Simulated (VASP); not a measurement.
Computed with PBE GGA, VASP's PBE PAW potentials (set 64) (plane waves; VASP).

Input for VASP

INCAR:
```
SYSTEM = BN
PREC = Normal
ENCUT = 500
EDIFF = 1E-8
NELM = 1
ALGO = Exact
LREAL = .FALSE.
LASPH = .TRUE.
ISMEAR = 0
SIGMA = 0.01
GGA = PE
LWAVE = .TRUE.
LCHARG = .FALSE.
NBANDS = 290
LOPTICS = .TRUE.
```

### POSCAR
```
BN
1.7579540
  0.0000000000   1.0000000000   1.0000000000
  1.0000000000   0.0000000000   1.0000000000
  1.0000000000   1.0000000000   0.0000000000
B N
1 1
Direct
  0.0000000000   0.0000000000   0.0000000000
  0.2500000000   0.2500000000   0.2500000000
```

**KPOINTS**
```
Automatic mesh
0
Gamma
4 4 4
0 0 0
```

POTCAR, in this order: B_GW N_GW_new (PBE.64 set). Program: vasp_std. Read from the step before: WAVECAR.

Output of the run:

File OSZICAR:
```
       N       E                     dE             d eps       ncg     rms          rms(c)
DIA:   1    -0.172540018310E+02   -0.17254E+02    0.00000E+00     0   0.000E+00
   1 F= -.17254002E+02 E0= -.17254002E+02  d E =0.000000E+00
 imaginary and real dielectric function
```

OUTCAR:
```


 plasma frequency squared (from intraband transitions) (eV^2)
  --------------------------------------------------------------------------------------
       0.000       0.000       0.000
       0.000       0.000       0.000
       0.000       0.000       0.000

 plasma frequency squared (from interband transitions, int dw w eps(2)(w)) (eV^2)
  --------------------------------------------------------------------------------------
    1084.402       0.000      -0.000      -0.000       0.000      -0.000
      -0.000       0.000    1084.402       0.000      -0.000       0.000
       0.000       0.000      -0.000      -0.000    1084.402       0.000
```
(Selected blocks of OUTCAR.)

### OUTCAR
```
 val. band max:        9.9103226232   @ k =   0.0000   0.0000   0.0000

 cond. band min:      14.4297355931   @ k =   0.5000   0.5000   0.0000



 k-point     1 :       0.0000    0.0000    0.0000
  band No.  band energies     occupation
      1     -11.3176      2.00000
      2       9.9101      2.00000
      3       9.9103      2.00000
      4       9.9103      2.00000
      5      19.0999      0.00000
      6      19.0999      0.00000
      7      19.0999      0.00000
      8      21.6465      0.00000
      9      36.2460      0.00000
     10      38.6828      0.00000
     11      38.6828      0.00000
     12      39.3354      0.00000
     13      39.3355      0.00000
     14      39.3355      0.00000
     15      47.4304      0.00000
     16      59.7877      0.00000
     17      59.7879      0.00000
     18      59.7879      0.00000
     19      81.1033      0.00000
     20      81.1034      0.00000
     21      81.1034      0.00000
     22      85.3893      0.00000
     23      85.3893      0.00000
     24      87.8168      0.00000
     25      87.8168      0.00000
     26      87.8169      0.00000
     27      93.6123      0.00000
     28      93.6125      0.00000
     29      93.6125      0.00000
     30     101.0613      0.00000
     31     113.4921      0.00000
     32     113.4921      0.00000
     33     113.4921      0.00000
     34     117.3200      0.00000
     35     117.3200      0.00000
     36     119.4045      0.00000
     37     119.4045      0.00000
     38     119.4045      0.00000
     39     122.1948      0.00000
     40     122.1948      0.00000
     41     123.7478      0.00000
     42     123.7478      0.00000
     43     123.7478      0.00000
     44     124.7629      0.00000
     45     124.7629      0.00000
     46     124.7630      0.00000
     47     125.9647      0.00000
     48     125.9647      0.00000
     49     125.9647      0.00000
     50     126.4508      0.00000
     51     134.1450      0.00000
     52     135.5940      0.00000
...
```

This step starts from the orbitals of the step before and diagonalises the Hamiltonian once, to get many empty bands.

The compound is BN in the zinc blende structure. This cell is one point of a volume scan, at 0.92 of the reference volume. The k-mesh is coarse (spacing up to 0.77 per Å, 2π included), so the numbers may not be converged in it.
